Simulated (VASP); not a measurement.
ZrO$_{2}$ (fluorite), at 0.96 of the tabulated volume:

```yaml
crystal:
  lattice:
    - [0.00000, 2.51060, 2.51060]
    - [2.51060, 0.00000, 2.51060]
    - [2.51060, 2.51060, 0.00000]
  atoms:
    - { symbol: Zr, position: [0.00000, 0.00000, 0.00000] }
    - { symbol: O, position: [0.25000, 0.25000, 0.25000] }
    - { symbol: O, position: [0.75000, 0.75000, 0.75000] }
```

The highest filled band near X, direction along the valley's axis, from PBE with spin-orbit coupling in VASP (PAW); its two spin partners are averaged. The gap over the points computed is 3.46 eV, and the next band on that side lies 1.55 eV away at the edge.

Settings: 520 eV cut-off, 9×9×9 Γ-centred mesh, Gaussian smearing of 0.050 eV, potentials Zr_sv O.

| distance from the edge in k (1/Å) | distance in energy (meV) |
|---|---|
| 0.018 | 4.5 |
| 0.025 | 8.6 |
| 0.035 | 16.9 |
| 0.050 | 34.4 |
| 0.070 | 67.0 |

Question: Fit a parabola, E = ħ²k²/2m* (ħ²/2m0 = 3.810 eV Å²), and predict the row at 0.095 1/Å.

Answer: The hole mass is m* = 0.278 m0, and so 123.6 meV. The run gave 122.1 meV, -1.5 meV from the fit, since the band bends slightly less than a parabola farther out.

Left out are points under 3 meV from the edge, since the levels carry 0.1 meV, and points farther than half the way to the next band.

The compound is ZrO2 in the fluorite structure, the high-temperature cubic form, which is unstable at 0 K; the monoclinic form is the stable one. The cell was not relaxed at this level.
